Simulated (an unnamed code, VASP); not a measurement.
# Ag (Ag wire along [110], 2 atoms a period): VASP beside the unnamed code

One calculation is typed for both programs; each brings its own data sets. How far apart do they land? Of the first pair: The structure shown is the start of the unnamed-code relaxation below; VASP solves that cell, so the two are compared at the walk's first step.

Program: the unnamed code. Level of theory: plane waves, with VASP 6.6.1 beside it; PBE. Results are calculated unless marked as measured.

### 1. Starting point

The cell holds 2 atoms: 2 Ag. Cell: a = 8.875 Å, b = 8.267 Å, c = 2.934 Å, α = 90.0°, β = 90.0°, γ = 90.0°. Vacuum lies along a and b. The structure's axis is c.

### 2. The unnamed code: relaxation, PBE

The unnamed code runs on its default PAW (the set named soft_2) files.

The two programs are compared at the cell with which this relaxation starts, whose forces are those of its first step.

Input file input.yaml:

```yaml
crystal:
  lattice:
    - [8.875, 0.0, 0.0]
    - [0.0, 8.267, 0.0]
    - [0.0, 0.0, 2.9344931419]
  atoms:
    - { symbol: Ag, position: [0.383098592, 0.411273739, 0.0] }
    - { symbol: Ag, position: [0.616901408, 0.588756087, 0.5] }
kpoints:
  mp_grid: { grid: [1, 1, 28] }
scf:
  occupations: { method: fermi_dirac, width: 0.05 }
hamiltonian:
  xc: pbe
relax:
  cell: { fix: [a, b, alpha, beta, gamma] }
  max_steps: 60
```

Run with:

```console
> dft run input.yaml --threads 8 --pin off --max-ram 16384MiB --backend cpu --events-out ev --progress --plain --runs-dir out
```

Numbers of over 12 decimals in the logs are rounded to 6 here.

Output:

```text
Engine: dft, aarch64-unknown-linux-gnu
Pseudopotentials: kind: paw
Pseudopotential: Ag, paw, valence charge 19, recommended cutoff 420 eV (normal), Ag.paw
Functional definition: PBE
  parameter kappa = 0.804
  parameter beta = 0.066725
  exchange = pbe_x(kappa = kappa, mu = beta*pi^2/3)
  correlation = pbe_c(beta = beta)
Crystal: 2 atoms, lattice volume = 215.303 Å³
Basis set: ecut = 420 eV, 4171 PW (Γ), exchange–correlation on 120×120×40 points (8 copies of the dense FFT grid, shifted against one another)
Bands: 23, of which v1, the nominal top of the filled ones, is band 19 counted from 1 (18 counted from 0)
Symmetry: 4 space group operations
Space group: P21/m (ITA 11), of the structure as read, at distance tolerance 6.0e-5 Å
k-points: 15 of 28
Non-local potential: Ag, projectors of the file, l = 0: 3, l = 1: 2, l = 2: 2, l = 3: 1
PAW form: soft (Blöchl's): semilocal exchange-correlation on the pseudo side does not see the compensation charge
PAW one-centre angular grid: Ag, 590 points (default); XC on 64 Gauss nodes
Initial density: superposition of atomic densities (neutral atoms: chi_scale 0, normalization atom), corrected by the library's trained network
Initial wavefunctions: pseudopotential atomic-orbital guess
Functional: x = pbe(κ = 0.804, μ = 0.219515), c = pbe(β = 0.066725)
SCF iter   1: F=—  HF=-15178.980319 eV  |F-HF|=—  |Δ(HF+E_count)|=         —  Δρ=1.34e-3  dr2=1.41e-2  ethr=1.77e-3  ⟨swp⟩=6.3  Hψ=1497  notcnv=0
preconditioner: auto → LDOS  [insulator: Δε(μ)=0.154 eV  Ē_g=6.560 eV  σ=0.050 eV  W_gap=0.64  n_scr=20 (ndim 8)  ℏωp=11.9 eV  f_vac=0.684  D(μ)=1.18/eV (n_scr^D=4)  ε∞_Penn≈4.3  β→1.0]
SCF iter   2: F=—  HF=-15178.980853 eV  |F-HF|=—  |Δ(HF+E_count)|=   5.34e-4  Δρ=1.74e-3  dr2=1.30e-2  ethr=3.70e-5  ⟨swp⟩=2.3  Hψ=694  notcnv=0  defer=2
SCF iter   3: F=—  HF=-15178.977989 eV  |F-HF|=—  |Δ(HF+E_count)|=   2.86e-3  Δρ=3.04e-4  dr2=4.44e-4  ethr=3.43e-5  ⟨swp⟩=2.0  Hψ=566  notcnv=0  defer=2
SCF iter   4: F=—  HF=-15178.978041 eV  |F-HF|=—  |Δ(HF+E_count)|=   5.18e-5  Δρ=1.99e-4  dr2=9.11e-5  ethr=1.17e-6  ⟨swp⟩=2.0  Hψ=508  notcnv=0  defer=2
SCF iter   5: F=—  HF=-15178.978012 eV  |F-HF|=—  |Δ(HF+E_count)|=   2.91e-5  Δρ=8.86e-5  dr2=1.56e-5  ethr=2.40e-7  ⟨swp⟩=2.0  Hψ=573  notcnv=0  defer=2
SCF iter   6: F=—  HF=-15178.978014 eV  |F-HF|=—  |Δ(HF+E_count)|=   1.89e-6  Δρ=2.06e-5  dr2=9.91e-7  ethr=4.11e-8  ⟨swp⟩=2.0  Hψ=503  notcnv=0  defer=2
SCF iter   7: F=-15178.978015 eV  HF=-15178.978015 eV  |F-HF|=3.05e-8  |Δ(HF+E_count)|=   1.00e-6  Δρ=4.16e-6  dr2=4.12e-8  ethr=2.63e-10  ⟨swp⟩=3.0  Hψ=1476  notcnv=0
SCF 1 converged in 7 iterations: F = -15178.978015 eV  dr2 = 4.12e-8
  greatest PAW one-centre occupation: 1.000 electrons in one spin orbital (limit 2), on the Ag atom at site 1 (counted from 0), in its partial waves of l = 0
relax step   1: F+E_penalty+E_count = -15178.97801469 eV  Δ(F+E_penalty+E_count) = +0.000e0 eV  max|allowed force component| = 4.521e-1 eV/Å  Δτ_max = 0.0000 Å  P = -1.075 GPa  Ω = 215.303 Å³  fix = [a, b, alpha, beta, gamma]  reactions: a -0.661, b -0.387 GPa; gamma +0.506 GPa/rad  (7 SCF iters, dr2 threshold 1.00e-7 eV, accepted)
[...]
relax step   4: F+E_penalty+E_count = -15179.14188645 eV  Δ(F+E_penalty+E_count) = -2.832e-3 eV  max|allowed force component| = 1.997e-2 eV/Å  Δτ_max = 0.0216 Å  P = +0.003 GPa  Ω = 199.685 Å³  energy of the carried Pulay correction = +1.257e-3 eV  fix = [a, b, alpha, beta, gamma]  reactions: a +0.018, b -0.043 GPa; gamma +0.040 GPa/rad  (5 SCF iters, dr2 threshold 2.00e-7 eV, accepted)
[...]
relax step   5: F+E_penalty+E_count = -15179.14216510 eV  Δ(F+E_penalty+E_count) = -2.786e-4 eV  max|allowed force component| = 2.446e-3 eV/Å  Δτ_max = 0.0376 Å  P = +0.008 GPa  Ω = 199.917 Å³  energy of the carried Pulay correction = +1.237e-3 eV  fix = [a, b, alpha, beta, gamma]  reactions: a +0.044, b -0.024 GPa; gamma +0.019 GPa/rad  (6 SCF iters, dr2 threshold 2.49e-8 eV, accepted)
[...]
relax step   6: F+E_penalty+E_count = -15179.14221271 eV  Δ(F+E_penalty+E_count) = -4.761e-5 eV  max|allowed force component| = 2.167e-3 eV/Å  Δτ_max = 0.0248 Å  P = +0.003 GPa  Ω = 199.928 Å³  energy of the carried Pulay correction = +1.236e-3 eV  fix = [a, b, alpha, beta, gamma]  reactions: a +0.035, b -0.025 GPa; gamma +0.024 GPa/rad  (9 SCF iters, accepted)
[...]
relax step   7: F+E_penalty+E_count = -15179.14085953 eV  Δ(F+E_penalty+E_count) = +1.353e-3 eV  max|allowed force component| = 2.077e-3 eV/Å  Δτ_max = 0.0000 Å  P = +0.003 GPa  Ω = 199.928 Å³  fix = [a, b, alpha, beta, gamma]  reactions: a +0.036, b -0.025 GPa; gamma +0.023 GPa/rad  stress off target by 2.37e-3 GPa on what of the cell is left free  SCF on the basis re-selected at this cell (its energy is not comparable with the rows above)  (7 SCF iters)
basis re-selected at this cell: Δ(F+E_penalty+E_count) = +1.353e-3 eV, ΔP = +0.000 GPa vs the last step (what re-selecting the basis moved, of the pressure what is left beyond the Pulay correction that the steps carried, after the strain that the cell walked since its last selection, with what the two solves' SCF thresholds leave and, on support functions, any second-order correction that the steps lacked; it is no m [...]
SCF converged after 7 iterations
Free energy (F): -15179.140860 eV
Harris-Foulkes:  -15179.140860 eV  (|F-HF|=3.64e-12)
Internal energy: -15179.134107 eV  (E = F + TS)
E sigma→0 (E₀):  -15179.137483 eV
Entropy (-TS):   -0.006752 eV (-3.376 meV/atom)
Fermi energy:    -0.668856 eV
--- Per-component energies (eV) ---
  E_band       = -1123.867223
  E_kinetic    = 1055.973671
  E_local      = -13807.217098  (includes V_loc(G=0)·N_el)
  E_nonlocal   = 162.180732
  E_hartree    = 6379.711573
  E_xc         = -366.813934
  E_vxc        = -465.476636  (∫ρ·V_xc dr)
  E_paw        = -7807.176493  (= ΣΔE_a)
  E_vpaw       = -828.751768  (= ΣTr[D̂ρ^β])
  E_aug_tail   = 0.000616  (compensation charges beyond the density's cutoff)
  E_ewald      = -795.793176
  E_smearing   = -0.006752  (= −TS)
  E_closure    = 0.000000  (closes the sum)
  Σ components = -15179.140860   (vs F -15179.140860, Δ=0.00e0)
--- Forces (eV/Å), atoms counted from 1 ---
  atom   1  Ag     0.00207741     0.00130425     0.00000000
  atom   2  Ag    -0.00207741    -0.00130425    -0.00000000
  max |Σ_I F_I| component: 4.34e-19 eV/Å
--- Stress (GPa, compression-positive) ---
        0.035926      -0.023076       0.000000
       -0.023076      -0.024598      -0.000000
        0.000000      -0.000000      -0.002370
  P = ⅓ Tr σ = 0.0030 GPa (0.030 kbar)
--- Relaxed structure (6 steps of the walk, 6 accepted, 1 SCFs on fresh bases) ---
  F+E_penalty+E_count = -15179.14085953 eV   max|allowed force component| = 2.077e-3 eV/Å   (the final SCF, on the basis selected at the relaxed cell)
  cell:  # Å, volume = 199.9284 Å³
    - [8.875, 0, 0]
    - [0, 8.267, 0]
    - [0, 0, 2.724947]
  atoms:
    - { symbol: Ag, position: [0.394325, 0.407961, 0] }
    - { symbol: Ag, position: [0.605675, 0.592068, 0.5] }
```

Run time: 3.7 s. Hardware: 8 threads of Arm Neoverse V2, shared host.

In the SCF lines HF is the Harris–Foulkes energy and dr2 the Hartree energy of the density residual, in eV; the loop may stop once dr2 is under the threshold and the program's other checks hold. Hψ counts applications of the Hamiltonian.

### 3. VASP: single point, PBE, start cell, pair 1

The same cell, functional, mesh and smearing now go to VASP, with its own data sets.

Lines of VASP's logs that name or quote its potential files are left out.

Input file INCAR:

```
SYSTEM = Ag
PREC = Accurate
ENCUT = 400
EDIFF = 1E-06
NELM = 120
ISMEAR = -1
SIGMA = 0.05
LREAL = .FALSE.
ALGO = Normal
GGA = PE
NBANDS = 17
LASPH = .TRUE.
LORBIT = 11
LWAVE = .FALSE.
LCHARG = .FALSE.
ISIF = 2
GGA_COMPAT = .FALSE.
```

Input file POSCAR:

```
Ag
1.0
    8.8750000000      0.0000000000      0.0000000000
    0.0000000000      8.2670000000      0.0000000000
    0.0000000000      0.0000000000      2.9344930000
Ag
2
Direct
    0.3830985915      0.4112737390      0.0000000000
    0.6169014085      0.5887561389      0.5000001704
```

Input file KPOINTS:

```
Automatic mesh
0
Gamma
1 1 28
0 0 0
```

The projector-augmented-wave data sets are Ag (PBE family, release 64).

Run with:

```console
> mpirun -np 1 vasp_std
```

Output:

```text
[banner, memory and clock lines left out]
running    1 mpi-ranks, on    1 nodes
 distrk:  each k-point on    1 cores,    1 groups
 distr:  one band on    1 cores,    1 groups

 POSCAR found type information on POSCAR Ag
 POSCAR found :  1 types and       2 ions
 LDA part: xc-table for (Slater+PW92), standard interpolation
 POSCAR, INCAR and KPOINTS ok, starting setup
 FFT: planning ... GRIDC
 FFT: planning ... GRID_SOFT
 FFT: planning ... GRID
 WAVECAR not read
 entering main loop
       N       E                     dE             d eps       ncg     rms          rms(c)
DAV:   1     0.109933440459E+03    0.10993E+03   -0.69246E+03   510   0.787E+02
DAV:   2     0.120241693985E+01   -0.10873E+03   -0.10078E+03   644   0.165E+02
DAV:   3    -0.343460457703E+01   -0.46370E+01   -0.46171E+01   546   0.409E+01
DAV:   4    -0.346319195662E+01   -0.28587E-01   -0.28579E-01   551   0.365E+00
DAV:   5    -0.346372703934E+01   -0.53508E-03   -0.53493E-03   583   0.484E-01    0.258E+00
DAV:   6    -0.332703565013E+01    0.13669E+00   -0.45444E-01   523   0.523E+00    0.169E+00
DAV:   7    -0.332067695031E+01    0.63587E-02   -0.25496E-02   541   0.824E-01    0.938E-01
DAV:   8    -0.331994003418E+01    0.73692E-03   -0.30354E-03   535   0.306E-01    0.118E-01
DAV:   9    -0.331984731787E+01    0.92716E-04   -0.18168E-04   533   0.920E-02    0.311E-02
DAV:  10    -0.331978440697E+01    0.62911E-04   -0.25129E-04   532   0.819E-02    0.161E-02
DAV:  11    -0.331977293381E+01    0.11473E-04   -0.62898E-05   551   0.355E-02    0.813E-03
DAV:  12    -0.331979650325E+01   -0.23569E-04   -0.57785E-06   499   0.144E-02    0.273E-03
DAV:  13    -0.331982122277E+01   -0.24720E-04   -0.23501E-06   426   0.657E-03    0.176E-03
DAV:  14    -0.331983032241E+01   -0.90996E-05   -0.22454E-06   432   0.462E-03    0.836E-04
DAV:  15    -0.331983031738E+01    0.50259E-08   -0.51936E-08   453   0.107E-03
   1 F= -.33198303E+01 E0= -.33141248E+01  d E =-.114110E-01
```

Parts of OUTCAR (step 3):

```text
ion  position               nearest neighbor table
   1  0.383  0.411  0.000-   2 2.93   2 2.93
   2  0.617  0.589  0.500-   1 2.93   1 2.93

  LATTYP: Found a simple orthorhombic cell.
 ALAT       =     2.9344930000
 B/A-ratio  =     2.8171817074
 C/A-ratio  =     3.0243725236

 Subroutine GETGRP returns: Found  4 space group operations
 (whereof  2 operations were pure point group operations)

The static configuration has the point symmetry C_1h.
 The point group associated with its full space group is C_2h.

 Found     15 irreducible k-points:

   k-points           NKPTS =     15   k-points in BZ     NKDIM =     15   number of bands    NBANDS=     17

   dimension x,y,z NGX =    60 NGY =   54 NGZ =   20
   dimension x,y,z NGXF=   120 NGYF=  108 NGZF=   40

   ENCUT  =  400.0 eV  29.40 Ry    5.42 a.u.  14.47 13.48  4.79*2*pi/ulx,y,z

   NELECT =      22.0000    total number of electrons

 k-points in reciprocal lattice and weights: Automatic mesh
   0.00000000  0.00000000  0.00000000       0.036
   0.00000000  0.00000000  0.03571429       0.071
   0.00000000  0.00000000  0.07142857       0.071
   0.00000000  0.00000000  0.10714286       0.071
   0.00000000  0.00000000  0.14285714       0.071
   0.00000000  0.00000000  0.17857143       0.071
   0.00000000  0.00000000  0.21428571       0.071
   0.00000000  0.00000000  0.25000000       0.071
   0.00000000  0.00000000  0.28571429       0.071
[...]
0.00000000  0.00000000  0.46428571       0.071
   0.00000000  0.00000000  0.50000000       0.036

 average (electrostatic) potential at core
       1 -80.6289       2 -80.6289

 E-fermi :  -2.3245

 k-point     1 :       0.0000    0.0000    0.0000
  band No.  band energies     occupation
    ...
      8      -5.3047      2.00000
      9      -5.1786      2.00000
     10      -4.9412      2.00000
     11      -4.9397      2.00000
     12      -2.5835      1.98880
     13      -0.2306      0.00000
     14      -0.1240      0.00000
     15       1.1174      0.00000
     16       2.2263      0.00000
     17       3.3481      0.00000

 k-point     2 :       0.0000    0.0000    0.0357
  band No.  band energies     occupation
    ...
      8      -5.3110      2.00000
      9      -5.1936      2.00000
     10      -5.0045      2.00000
     11      -4.8778      2.00000
     12      -2.5608      1.98243
     13      -0.1982      0.00000
     14      -0.0892      0.00000
     15       1.1430      0.00000
     16       2.2506      0.00000
     17       3.3685      0.00000

 k-point     3 :       0.0000    0.0000    0.0714
  band No.  band energies     occupation
    ...
      8      -5.3265      2.00000
      9      -5.2366      2.00000
     10      -5.0749      2.00000
     11      -4.8083      2.00000
     12      -2.4933      1.93386
     13      -0.1024      0.00000
     14       0.0134      0.00000
     15       1.2190      0.00000
     16       2.3234      0.00000
     17       3.4295      0.00000

  Total       -0.9838091     -0.6183748     -3.0291692     -0.6766510      0.0000000      0.0000000
  in kB       -7.3210277     -4.6016441    -22.5415998     -5.0353070      0.0000000      0.0000000
  external PRESSURE =     -11.4880905 kB  Pullay stress =       0.0000000 kB

  energy-cutoff  :      400.00
  volume of cell :      215.30
      direct lattice vectors                 reciprocal lattice vectors
     8.875000000  0.000000000  0.000000000     0.112676056  0.000000000  0.000000000
     0.000000000  8.267000000  0.000000000     0.000000000  0.120962864  0.000000000
     0.000000000  0.000000000  2.934493000     0.000000000  0.000000000  0.340774369

 POSITION                                       TOTAL-FORCE (eV/Angst)
 -----------------------------------------------------------------------------------
      3.40000      3.40000      0.00000         0.450007      0.311759      0.000000
      5.47500      4.86725      1.46725        -0.450007     -0.311759      0.000000
 -----------------------------------------------------------------------------------
    total drift:                                0.000034      0.000056     -0.000156

  FREE ENERGIE OF THE ION-ELECTRON SYSTEM (eV)
  ---------------------------------------------------
  free  energy   TOTEN  =        -3.3198303174 eV

  energy  without entropy=       -3.3084193374  energy(sigma->0) =       -3.31412483

 total charge
# of ion       s       p       d       tot
------------------------------------------
    1        0.403   0.084   9.246   9.734
    2        0.403   0.084   9.246   9.734
--------------------------------------------------
tot          0.806   0.168  18.493  19.467

[... 3 further parts left out ...]
```

### 4. Differences

Known differences besides the potentials themselves: the data sets hold 38 valence electrons in the unnamed code (on its default PAW (the set named soft_2) files) and 22 in VASP; the cutoff is 420 eV in the unnamed code and 400 eV in VASP. Total energies have different zeros and are not compared.

Forces (eV/Å; atoms numbered as in POSCAR):

| atom | unnamed code x, y, z | VASP x, y, z |
| --- | --- | --- |
| Ag1 | 0.452, 0.313, 0.000 | 0.450, 0.312, 0.000 |
| Ag2 | -0.452, -0.313, 0.000 | -0.450, -0.312, 0.000 |

The forces differ by 1.4 meV/Å r.m.s., which is 0.4 % of the r.m.s. force of 0.316 eV/Å (both taken over all components).

### 5. The unnamed code: relaxation, PBE

This run makes the geometry at which the two programs are then compared. The cell compared in this pair holds 199.93 Å³, against 215.30 Å³ for the pair before.

The structure compared here is the end of the unnamed-code relaxation.

This is the run of step 2 again, met here at its other cell.

### 6. VASP: single point, PBE, cell relaxed in part, pair 2

The same cell, functional, mesh and smearing now go to VASP, with its own data sets.

INCAR: that of step 3 with these lines changed.

```diff
@@ -2,3 +2,3 @@
 PREC = Accurate
-ENCUT = 400
+ENCUT = 500
 EDIFF = 1E-06
```

Input file POSCAR:

```
Ag
1.0
    8.8750000000      0.0000000000      0.0000000000
    0.0000000000      8.2670000000      0.0000000000
    0.0000000000      0.0000000000      2.7249473375
Ag
2
Direct
    0.3943250937      0.4079614240      0.0000000000
    0.6056749063      0.5920684020      0.5000000000
```

KPOINTS is that of step 3.

Run with:

```console
> mpirun -np 1 vasp_std
```

Output:

```text
[... set-up lines as in an earlier step ...]
 entering main loop
       N       E                     dE             d eps       ncg     rms          rms(c)
DAV:   1     0.118060027067E+03    0.11806E+03   -0.80830E+03   510   0.954E+02
DAV:   2     0.659009773071E+00   -0.11740E+03   -0.10982E+03   649   0.184E+02
DAV:   3    -0.363641766569E+01   -0.42954E+01   -0.42744E+01   556   0.417E+01
DAV:   4    -0.366407024553E+01   -0.27653E-01   -0.27644E-01   577   0.363E+00
[...]
DAV:  13    -0.348409136204E+01   -0.20406E-04   -0.24244E-06   426   0.755E-03    0.268E-03
DAV:  14    -0.348410208740E+01   -0.10725E-04   -0.20320E-06   437   0.570E-03    0.124E-03
DAV:  15    -0.348410236733E+01   -0.27994E-06   -0.13340E-07   452   0.180E-03
   1 F= -.34841024E+01 E0= -.34807566E+01  d E =-.669150E-02
```

Parts of OUTCAR (step 6):

```text
  Total        0.0298335     -0.0428173     -0.0259140     -0.0351359      0.0000000      0.0000000
  in kB        0.2390782     -0.3431274     -0.2076687     -0.2815704      0.0000000      0.0000000
  external PRESSURE =      -0.1039060 kB  Pullay stress =       0.0000000 kB

 POSITION                                       TOTAL-FORCE (eV/Angst)
 -----------------------------------------------------------------------------------
      3.49964      3.37262      0.00000         0.005982      0.004609      0.000000
      5.37536      4.89463      1.36247        -0.005982     -0.004609      0.000000
 -----------------------------------------------------------------------------------
    total drift:                                0.000000     -0.000001      0.000000

  FREE ENERGIE OF THE ION-ELECTRON SYSTEM (eV)
  ---------------------------------------------------
  free  energy   TOTEN  =        -3.4841023673 eV

  energy  without entropy=       -3.4774108659  energy(sigma->0) =       -3.48075662

[... 1 part as in an earlier step ...]

[... 2 further parts left out ...]
[key lines of the parts left out:]
E-fermi :  -2.1960
```

### 7. Comparison

What differs besides the data sets and the points named for the pairs above, as far as they apply: the data sets hold 38 valence electrons in the unnamed code (on its default PAW (the set named soft_2) files) and 22 in VASP; the cutoff is 420 eV in the unnamed code and 500 eV in VASP; the unnamed code's pressure holds a Pulay correction, VASP's none. Total energies have different zeros and are not compared.

The two programs side by side:

| quantity | unnamed code | VASP | difference |
| --- | --- | --- | --- |
| pressure (GPa) | 0.00 | -0.01 | +0.01 |

The largest component of a force difference here is 4 meV/Å.

### 8. What came out

* r.m.s. force difference (single point, PBE, start cell, pair 1): 0.45 % of the r.m.s. force
* difference in pressure (single point, PBE, cell relaxed in part, pair 2): 0.013 GPa

In words: The r.m.s. force difference is 0.45 % of the r.m.s. force (single point, PBE, start cell, pair 1), within the 3 % picked in this series as the mark of a large difference. The data sets hold unlike numbers of valence electrons (38 in the unnamed code and 22 in VASP), so part of the differences may come from the potentials. How closely two codes agree says nothing of how well the functional describes the real material.

[Lines on the potential files, build, host, timing and source positions are cut from VASP's logs without a mark.]

[Logs are printed without paths, hosts, clocks, repeated set-up lines and the standing remarks that a program may print on its own settings, such as how far it seeks lower states.]

[Hosts, paths, dates, database ids (printed as entryN), source tags and the programs' standing remarks are cut or masked in the printed files.]

[VASP runs that did not converge can be left out without a line of their own.]
